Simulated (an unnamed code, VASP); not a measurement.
## HfTe2 in two plane-wave programs

Aim: how closely do two programs agree when they are given the same cell, functional and k mesh? The cell is taken from a series of runs on this material, whose earlier steps may have relaxed, scaled, displaced or heated it; both programs get it as it stands.

Method: plane waves, with VASP 6.6.1 beside it; PBEsol, in the unnamed code.

### Step 1. Set-up

The cell holds 3 atoms: 1 Hf and 2 Te. Its edges and angles: a = 3.880 Å, b = 3.822 Å, c = 30.424 Å, α = 90.0°, β = 90.0°, γ = 120.5°. Vacuum lies along c.

As a file:

```cif
data_structure
_symmetry_space_group_name_H-M 'P 1'
_symmetry_Int_Tables_number 1
_cell_length_a 3.8803
_cell_length_b 3.8222
_cell_length_c 30.4240
_cell_angle_alpha 90.000
_cell_angle_beta 90.000
_cell_angle_gamma 120.504
_cell_volume 388.78
loop_
_atom_site_label
_atom_site_type_symbol
_atom_site_fract_x
_atom_site_fract_y
_atom_site_fract_z
_atom_site_occupancy
Hf1 Hf 0.00000 0.00000 0.32869 1
Te2 Te 0.33541 0.67081 0.38779 1
Te3 Te 0.66459 0.32919 0.26959 1
```

### Step 2. VASP: zone-centre phonons, PBEsol

Second derivatives magnify differences that forces hide, and they need a tight electronic threshold.

Lines of VASP's logs that name or quote its potential files are left out.

File INCAR:

```
SYSTEM = HfTe2
PREC = Accurate
ENCUT = 500
EDIFF = 1E-08
NELM = 120
ISMEAR = 1
SIGMA = 0.2
LREAL = .FALSE.
ALGO = Normal
GGA = PS
NBANDS = 17
LASPH = .TRUE.
LORBIT = 11
LWAVE = .FALSE.
LCHARG = .FALSE.
ISIF = 2
IBRION = 8
GGA_COMPAT = .FALSE.
NELMDL = -8
KPAR = 2
```

File POSCAR:

```
HfTe2
1.0
    3.8802843735      0.0000000000      0.0000000000
   -1.9401421868      3.2932163445      0.0000000000
    0.0000000000      0.0000000000     30.4240000000
Hf Te
1 2
Direct
    0.0000000000      0.0000000000      0.3286878780
    0.3354061078      0.6708122155      0.3877898934
    0.6645938922      0.3291877845      0.2695858626
```

File KPOINTS:

```
Automatic mesh
0
Gamma
12 12 1
0 0 0
```

PAW data sets: Hf_pv and Te (PBE family, release 64).

The run is started by

```sh
$ mpirun -np 2 vasp_std
```

Numbers of over 12 decimals in the logs are rounded to 6 here.

The log of the run:

```text
[banner, memory and clock lines left out]
running    2 mpi-ranks, on    1 nodes
 distrk:  each k-point on    1 cores,    2 groups
 distr:  one band on    1 cores,    1 groups

 POSCAR found type information on POSCAR HfTe
 POSCAR found :  2 types and       3 ions
|                                                                             |
|               ----> ADVICE to this user running VASP <----                  |
|                                                                             |
|     You enforced a specific xc type in the INCAR file but a different       |
|     [... a line on the potential file left out ...]
|     I HOPE YOU KNOW WHAT YOU ARE DOING!                                     |
|                                                                             |

 LDA part: xc-table for (Slater+PW92), standard interpolation
 POSCAR, INCAR and KPOINTS ok, starting setup
 FFT: planning ... GRIDC
 FFT: planning ... GRID_SOFT
 FFT: planning ... GRID
 WAVECAR not read
 entering main loop
       N       E                     dE             d eps       ncg     rms          rms(c)
DAV:   1     0.952282248503E+02    0.95228E+02   -0.85373E+03  1806   0.865E+02
DAV:   2    -0.111134489693E+02   -0.10634E+03   -0.10427E+03  1920   0.152E+02
DAV:   3    -0.204791102040E+02   -0.93657E+01   -0.93216E+01  2141   0.448E+01
DAV:   4    -0.207263217559E+02   -0.24721E+00   -0.24695E+00  2413   0.802E+00
DAV:   5    -0.207291609273E+02   -0.28392E-02   -0.28387E-02  2303   0.897E-01
DAV:   6    -0.207292461909E+02   -0.85264E-04   -0.85262E-04  2435   0.110E-01
DAV:   7    -0.207292477163E+02   -0.15253E-05   -0.15249E-05  2339   0.159E-02
DAV:   8    -0.207292477608E+02   -0.44526E-07   -0.44545E-07  2404   0.210E-03    0.457E+01
DAV:   9    -0.199997035056E+02    0.72954E+00   -0.23926E+00  1628   0.669E+00    0.315E+01
DAV:  10    -0.199240535215E+02    0.75650E-01   -0.15072E+00  1852   0.623E+00    0.846E+00
DAV:  11    -0.198606059851E+02    0.63448E-01   -0.29974E-01  1774   0.256E+00    0.820E-01
DAV:  12    -0.198591836179E+02    0.14224E-02   -0.26244E-02  2138   0.804E-01    0.956E-01
DAV:  13    -0.198582482513E+02    0.93537E-03   -0.63093E-03  2060   0.387E-01    0.324E-01
DAV:  14    -0.198584022039E+02   -0.15395E-03   -0.66926E-04  1846   0.128E-01    0.220E-01
[...]
DAV:  23    -0.198591158871E+02   -0.72213E-05   -0.13918E-07  1784   0.868E-04    0.950E-04
DAV:  24    -0.198591219009E+02   -0.60139E-05   -0.24266E-07  1765   0.979E-04    0.406E-04
DAV:  25    -0.198591240097E+02   -0.21088E-05   -0.33822E-08  1803   0.512E-04    0.514E-04
DAV:  26    -0.198591244547E+02   -0.44491E-06   -0.33986E-09  1656   0.164E-04    0.300E-04
DAV:  27    -0.198591246781E+02   -0.22345E-06   -0.68562E-10  1460   0.119E-04    0.854E-05
DAV:  28    -0.198591247264E+02   -0.48319E-07    0.37517E-10  1503   0.505E-05    0.124E-05
DAV:  29    -0.198591247490E+02   -0.22572E-07    0.54983E-10  1317   0.276E-05    0.221E-05
DAV:  30    -0.198591247576E+02   -0.86081E-08    0.60498E-10  1241   0.167E-05
   1 F= -.19859125E+02 E0= -.19859401E+02  d E =0.827267E-03
 Linear response reoptimize wavefunctions to high precision
DAV:   1    -0.198591247596E+02   -0.20100E-08    0.62236E-10  1382   0.875E-06
DAV:   2    -0.198591247597E+02   -0.32742E-10    0.62395E-10   995   0.353E-06
 Linear response DOF=           6
 Linear response progress:
  Degree of freedom:   1/  6
       N       E                     dE             d eps       ncg     rms          rms(c)
RMM:   1    -0.214734538234E+00   -0.21473E+00    0.48105E+00  1603   0.132E+01
RMM:   2    -0.223579940596E+00   -0.88454E-02   -0.40044E-02  2242   0.126E+00    0.429E-01
RMM:   3    -0.223217671869E+00    0.36227E-03   -0.22245E-03  3128   0.227E-01    0.133E-01
RMM:   4    -0.222933548739E+00    0.28412E-03   -0.19262E-04  3166   0.670E-02    0.112E-01
RMM:   5    -0.222610653428E+00    0.32290E-03   -0.44548E-05  2942   0.412E-02    0.115E-02
RMM:   6    -0.222573362515E+00    0.37291E-04   -0.51313E-06  3395   0.128E-02    0.230E-03
RMM:   7    -0.222579684712E+00   -0.63222E-05   -0.18885E-06  3082   0.430E-03    0.347E-03
RMM:   8    -0.222579270342E+00    0.41437E-06    0.20642E-06  3355   0.143E-03    0.205E-03
RMM:   9    -0.222578739849E+00    0.53049E-06    0.14187E-06  3373   0.590E-04    0.583E-04
RMM:  10    -0.222578516733E+00    0.22312E-06    0.11777E-06  3450   0.244E-04    0.310E-04
RMM:  11    -0.222578512669E+00    0.40639E-08    0.53993E-07  3575   0.119E-04    0.249E-04
RMM:  12    -0.222578555266E+00   -0.42597E-07    0.38131E-07  3381   0.712E-05    0.121E-04
RMM:  13    -0.222578372582E+00    0.18268E-06    0.22665E-07  3198   0.532E-05    0.161E-04
RMM:  14    -0.222578227992E+00    0.14459E-06    0.15418E-07  3557   0.419E-05    0.227E-04
RMM:  15    -0.222578245222E+00   -0.17230E-07    0.79653E-08  3072   0.261E-05    0.134E-04
RMM:  16    -0.222578271725E+00   -0.26503E-07    0.47420E-08  3314   0.199E-05    0.460E-05
RMM:  17    -0.222578297096E+00   -0.25371E-07    0.21406E-08  3431   0.170E-05    0.634E-06
RMM:  18    -0.222578303160E+00   -0.60639E-08    0.99983E-09  2647   0.142E-05    0.126E-06
 first order change of Fermi-energy   0.11188E-02
 force on displaced ion       1 direction 1 :  -4.024   0.000   0.000
 Linear response progress:
  Degree of freedom:   2/  6
[...]
RMM:   3    -0.268448587284E+00    0.75429E-03   -0.27222E-03  3122   0.271E-01    0.211E-01
RMM:   4    -0.268132507522E+00    0.31608E-03   -0.30575E-04  3316   0.859E-02    0.159E-01
RMM:   5    -0.267742339574E+00    0.39017E-03   -0.10198E-04  3000   0.539E-02    0.251E-02
RMM:   6    -0.267698497856E+00    0.43842E-04   -0.21360E-05  3352   0.200E-02    0.933E-03
RMM:   7    -0.267708809718E+00   -0.10312E-04   -0.53258E-06  3321   0.799E-03    0.582E-03
RMM:   8    -0.267723264791E+00   -0.14455E-04    0.77577E-06  3288   0.598E-03    0.214E-03
RMM:   9    -0.267720896738E+00    0.23681E-05    0.99459E-06  3161   0.291E-03    0.121E-03
RMM:  10    -0.267719639764E+00    0.12570E-05    0.12305E-05  3089   0.219E-03    0.108E-03
RMM:  11    -0.267720509372E+00   -0.86961E-06    0.81788E-06  3253   0.117E-03    0.518E-04
RMM:  12    -0.267720069000E+00    0.44037E-06    0.65396E-06  3026   0.729E-04    0.237E-04
RMM:  13    -0.267719325472E+00    0.74353E-06    0.40607E-06  3041   0.563E-04    0.310E-04
RMM:  14    -0.267719343833E+00   -0.18361E-07    0.24197E-06  3110   0.322E-04    0.220E-04
RMM:  15    -0.267719338312E+00    0.55214E-08    0.16633E-06  3198   0.223E-04    0.610E-05
RMM:  16    -0.267719414058E+00   -0.75746E-07    0.94343E-07  3168   0.188E-04    0.934E-05
RMM:  17    -0.267719391918E+00    0.22141E-07    0.63790E-07  3372   0.853E-05    0.729E-05
RMM:  18    -0.267719350994E+00    0.40923E-07    0.34728E-07  3131   0.907E-05    0.534E-05
RMM:  19    -0.267719314494E+00    0.36500E-07    0.23143E-07  3335   0.535E-05    0.274E-05
RMM:  20    -0.267719292026E+00    0.22468E-07    0.15383E-07  3227   0.431E-05    0.965E-06
RMM:  21    -0.267719292868E+00   -0.84191E-09    0.90844E-08  3250   0.298E-05    0.277E-06
 first order change of Fermi-energy  -0.36230E-03
 force on displaced ion       1 direction 3 :   0.000  -0.324 -13.223
 Linear response progress:
  Degree of freedom:   4/  6
       N       E                     dE             d eps       ncg     rms          rms(c)
RMM:   1    -0.423892258783E-01   -0.42389E-01    0.45135E-02  6135   0.102E+00
RMM:   2    -0.430933833039E-01   -0.70416E-03   -0.22405E-03  4764   0.248E-01    0.277E-01
RMM:   3    -0.431923693976E-01   -0.98986E-04   -0.27740E-04  4467   0.900E-02    0.173E-01
RMM:   4    -0.433770769706E-01   -0.18471E-03   -0.87334E-05  4420   0.513E-02    0.125E-02
RMM:   5    -0.433647200023E-01    0.12357E-04   -0.56276E-06  4679   0.134E-02    0.698E-03
RMM:   6    -0.433510576388E-01    0.13662E-04   -0.88863E-07  4635   0.531E-03    0.279E-03
RMM:   7    -0.433503712326E-01    0.68641E-06   -0.80918E-08  4928   0.154E-03    0.203E-03
RMM:   8    -0.433490890248E-01    0.12822E-05   -0.16844E-08  4747   0.538E-04    0.644E-04
RMM:   9    -0.433493724283E-01   -0.28340E-06   -0.37283E-08  4945   0.191E-04    0.350E-04
RMM:  10    -0.433493969294E-01   -0.24501E-07    0.21201E-08  4911   0.762E-05    0.780E-05
RMM:  11    -0.433493806441E-01    0.16285E-07    0.30061E-08  5008   0.282E-05    0.317E-05
RMM:  12    -0.433493545914E-01    0.26053E-07    0.16066E-08  4677   0.146E-05    0.419E-06
RMM:  13    -0.433493512929E-01    0.32985E-08    0.37776E-09  4982   0.882E-06    0.968E-07
 first order change of Fermi-energy  -0.57181E-03
 force on displaced ion       2 direction 1 :  -3.386   0.002   0.000
 Linear response progress:
  Degree of freedom:   5/  6
       N       E                     dE             d eps       ncg     rms          rms(c)
RMM:   1    -0.420144623877E-01   -0.42014E-01    0.43085E-02  3560   0.102E+00
RMM:   2    -0.426668480765E-01   -0.65239E-03   -0.21732E-03  2748   0.243E-01    0.272E-01
RMM:   3    -0.427620512084E-01   -0.95203E-04   -0.25895E-04  2583   0.874E-02    0.170E-01
RMM:   4    -0.429424680371E-01   -0.18042E-03   -0.83020E-05  2549   0.503E-02    0.121E-02
RMM:   5    -0.429301828939E-01    0.12285E-04   -0.53708E-06  2705   0.132E-02    0.695E-03
RMM:   6    -0.429170954588E-01    0.13087E-04   -0.90055E-07  2692   0.529E-03    0.297E-03
RMM:   7    -0.429166058772E-01    0.48958E-06   -0.69288E-08  2832   0.147E-03    0.215E-03
RMM:   8    -0.429152492379E-01    0.13566E-05   -0.71265E-09  2749   0.576E-04    0.597E-04
RMM:   9    -0.429154008454E-01   -0.15161E-06   -0.23054E-08  2854   0.191E-04    0.296E-04
RMM:  10    -0.429155089757E-01   -0.10813E-06    0.49690E-09  2765   0.891E-05    0.815E-05
RMM:  11    -0.429154823136E-01    0.26662E-07    0.56127E-09  2802   0.337E-05    0.116E-05
RMM:  12    -0.429154599379E-01    0.22376E-07    0.82236E-09  2706   0.180E-05    0.393E-06
RMM:  13    -0.429154555435E-01    0.43944E-08    0.40903E-08  2656   0.149E-05    0.659E-06
 first order change of Fermi-energy   0.22783E-02
 force on displaced ion       2 direction 2 :   0.000  -3.347  -0.142
 Linear response progress:
  Degree of freedom:   6/  6
       N       E                     dE             d eps       ncg     rms          rms(c)
RMM:   1    -0.792180683930E-01   -0.79218E-01    0.69086E-02  3549   0.109E+00
RMM:   2    -0.792681359618E-01   -0.50068E-04   -0.26055E-03  2784   0.264E-01    0.458E-01
RMM:   3    -0.791807655111E-01    0.87370E-04   -0.45047E-04  2552   0.106E-01    0.253E-01
RMM:   4    -0.792025107582E-01   -0.21745E-04   -0.84108E-05  2588   0.462E-02    0.652E-02
RMM:   5    -0.792098415534E-01   -0.73308E-05   -0.15411E-05  2524   0.198E-02    0.136E-02
RMM:   6    -0.791972302810E-01    0.12611E-04   -0.16264E-06  2717   0.706E-03    0.735E-03
RMM:   7    -0.791924875147E-01    0.47428E-05   -0.31474E-07  2769   0.291E-03    0.259E-03
RMM:   8    -0.791963501030E-01   -0.38626E-05   -0.11259E-07  2660   0.140E-03    0.223E-03
RMM:   9    -0.791971105967E-01   -0.76049E-06   -0.20556E-08  2730   0.522E-04    0.577E-04
RMM:  10    -0.791974987249E-01   -0.38813E-06   -0.42648E-09  2730   0.254E-04    0.392E-04
RMM:  11    -0.791985703574E-01   -0.10716E-05   -0.15831E-08  2719   0.279E-04    0.291E-04
RMM:  12    -0.791987399196E-01   -0.16956E-06   -0.35883E-09  2797   0.102E-04    0.173E-04
RMM:  13    -0.791994071165E-01   -0.66720E-06   -0.11957E-08  2847   0.257E-04    0.172E-04
RMM:  14    -0.791994221338E-01   -0.15017E-07    0.26551E-09  2842   0.568E-05    0.692E-05
RMM:  15    -0.791995143451E-01   -0.92211E-07   -0.73096E-09  2889   0.812E-05    0.323E-05
RMM:  16    -0.791995203073E-01   -0.59622E-08    0.14739E-08  2738   0.301E-05    0.442E-05
 first order change of Fermi-energy  -0.14781E-02
 force on displaced ion       2 direction 3 :   0.000  -0.131  -8.279
 Linear response finished
```

From OUTCAR (step 2):

```text
ion  position               nearest neighbor table
   1  0.000  0.000  0.329-   3 2.85   2 2.85   3 2.86   2 2.86   3 2.86   2 2.86
   2  0.335  0.671  0.388-   1 2.85   1 2.86   1 2.86
   3  0.665  0.329  0.270-   1 2.85   1 2.86   1 2.86

  LATTYP: Found a base centered orthorhombic cell.
 ALAT       =     3.8802843735
 B/A-ratio  =     1.6974097914
 C/A-ratio  =     7.8406624545

 Subroutine GETGRP returns: Found  4 space group operations
 (whereof  2 operations were pure point group operations)

The static configuration has the point symmetry C_1h.
 The point group associated with its full space group is C_2h.

 Found     43 irreducible k-points:

   k-points           NKPTS =     43   k-points in BZ     NKDIM =     43   number of bands    NBANDS=     17

   dimension x,y,z NGX =    28 NGY =   28 NGZ =  224
   dimension x,y,z NGXF=    56 NGYF=   56 NGZF=  448

   ENCUT  =  500.0 eV  36.75 Ry    6.06 a.u.   7.07  6.97 55.47*2*pi/ulx,y,z

   NELECT =      22.0000    total number of electrons

 k-points in reciprocal lattice and weights: Automatic mesh
   0.00000000  0.00000000  0.00000000       0.007
   0.08333333 -0.00000000  0.00000000       0.028
   0.16666667 -0.00000000  0.00000000       0.028
   0.25000000 -0.00000000  0.00000000       0.028
   0.33333333 -0.00000000  0.00000000       0.028
   0.41666667  0.00000000  0.00000000       0.028
   0.50000000 -0.00000000  0.00000000       0.014
   0.00000000  0.08333333  0.00000000       0.014
   0.08333333  0.08333333  0.00000000       0.028
[...]
0.16666667  0.41666667  0.00000000       0.014
   0.00000000  0.50000000  0.00000000       0.007

 average (electrostatic) potential at core
       1 -45.1916       2 -96.1545       3 -96.1545

  Total        0.1268306      0.8413389     -0.0407345     -0.0000000     -0.0002726      0.0000000
  in kB        0.5226785      3.4672202     -0.1678698     -0.0000000     -0.0011234      0.0000000
  external PRESSURE =       1.2740096 kB  Pullay stress =       0.0000000 kB

  energy-cutoff  :      500.00
  volume of cell :      388.78
      direct lattice vectors                 reciprocal lattice vectors
     3.880284373  0.000000000  0.000000000     0.257713070  0.151827256  0.000000000
    -1.940142187  3.293216344  0.000000000     0.000000000  0.303654511  0.000000000
     0.000000000  0.000000000 30.424000000     0.000000000  0.000000000  0.032868788

 POSITION                                       TOTAL-FORCE (eV/Angst)
 -----------------------------------------------------------------------------------
      0.00000      0.00000     10.00000         0.000000      0.000000      0.000000
      0.00000      2.20913     11.79812         0.000000     -0.000048     -0.009369
      1.94014      1.08409      8.20188        -0.000000      0.000048      0.009369
 -----------------------------------------------------------------------------------
    total drift:                               -0.000000      0.000000      0.000000

 Eigenvectors and eigenvalues of the dynamical matrix
 ----------------------------------------------------

   1 f  =    5.549052 THz    34.865722 2PiTHz  185.096449 cm-1    22.949025 meV
             X         Y         Z           dx          dy          dz
      0.000000  0.000000 10.000000     0.000000   -0.026690   -0.766684
      0.000000  2.209130 11.798120    -0.000000    0.016116    0.453301
      1.940142  1.084087  8.201880    -0.000000    0.016116    0.453301

   2 f  =    4.365866 THz    27.431548 2PiTHz  145.629629 cm-1    18.055765 meV
             X         Y         Z           dx          dy          dz
      0.000000  0.000000 10.000000     0.000000   -0.000000    0.000000
      0.000000  2.209130 11.798120    -0.000000    0.014514    0.706958
      1.940142  1.084087  8.201880     0.000000   -0.014514   -0.706958

   3 f  =    3.059602 THz    19.224049 2PiTHz  102.057352 cm-1    12.653493 meV
             X         Y         Z           dx          dy          dz
      0.000000  0.000000 10.000000    -0.767203    0.000000   -0.000000
      0.000000  2.209130 11.798120     0.453541   -0.000000    0.000000
      1.940142  1.084087  8.201880     0.453541   -0.000000    0.000000

   4 f  =    3.019863 THz    18.974359 2PiTHz  100.731787 cm-1    12.489144 meV
             X         Y         Z           dx          dy          dz
      0.000000  0.000000 10.000000    -0.000000   -0.000000    0.000000
      0.000000  2.209130 11.798120     0.707107   -0.000000    0.000000
      1.940142  1.084087  8.201880    -0.707107    0.000000   -0.000000

   5 f  =    3.010374 THz    18.914736 2PiTHz  100.415257 cm-1    12.449900 meV
             X         Y         Z           dx          dy          dz
      0.000000  0.000000 10.000000     0.000000   -0.000000    0.000000
      0.000000  2.209130 11.798120    -0.000000   -0.706958    0.014514
      1.940142  1.084087  8.201880     0.000000    0.706958   -0.014514

   6 f  =    3.009592 THz    18.909824 2PiTHz  100.389182 cm-1    12.446667 meV
             X         Y         Z           dx          dy          dz
      0.000000  0.000000 10.000000     0.000000    0.765579   -0.026925
      0.000000  2.209130 11.798120    -0.000000   -0.454234    0.015918
      1.940142  1.084087  8.201880    -0.000000   -0.454234    0.015918

   7 f/i=    0.000478 THz     0.003003 2PiTHz    0.015943 cm-1     0.001977 meV
             X         Y         Z           dx          dy          dz
      0.000000  0.000000 10.000000    -0.000000    0.021940    0.641094
      0.000000  2.209130 11.798120    -0.000000    0.018487    0.542141
      1.940142  1.084087  8.201880    -0.000000    0.018487    0.542141

   8 f/i=    0.000504 THz     0.003167 2PiTHz    0.016816 cm-1     0.002085 meV
             X         Y         Z           dx          dy          dz
      0.000000  0.000000 10.000000     0.641404    0.000000    0.000000
      0.000000  2.209130 11.798120     0.542495    0.000000    0.000000
      1.940142  1.084087  8.201880     0.542495    0.000000    0.000000

   9 f/i=    0.005300 THz     0.033301 2PiTHz    0.176788 cm-1     0.021919 meV
             X         Y         Z           dx          dy          dz
      0.000000  0.000000 10.000000    -0.000000    0.642414   -0.021661
      0.000000  2.209130 11.798120    -0.000000    0.541359   -0.018652
      1.940142  1.084087  8.201880    -0.000000    0.541359   -0.018652

 ELASTIC MODULI CONTR FROM IONIC RELAXATION (kBar)
 Direction    XX          YY          ZZ          XY          YZ          ZX
 --------------------------------------------------------------------------------
 XX         -73.8999    -39.0353   -123.4659      0.0000     44.9694     -0.0000
 YY         -39.0353    -76.4308   -122.7555      0.0000    -52.1907      0.0000
 ZZ        -123.4659   -122.7555   -265.5953      0.0000     -3.1629      0.0000
 XY           0.0000      0.0000      0.0000    -19.3089      0.0000     47.1802
 YZ          44.9694    -52.1907     -3.1629      0.0000   -130.7042      0.0000
 ZX          -0.0000      0.0000      0.0000     47.1802      0.0000   -115.2821
 --------------------------------------------------------------------------------
```

(Continued in part 2 of 2.)

[Lines on the potential files, build, host, timing and source positions are cut from VASP's logs without a mark.]

[Logs are printed without paths, hosts, clocks, repeated set-up lines and the standing remarks that a program may print on its own settings, such as how far it seeks lower states.]

[Hosts, paths, dates, database ids (printed as entryN), source tags and the programs' standing remarks are cut or masked in the printed files.]

[VASP runs that did not converge can be left out without a line of their own.]
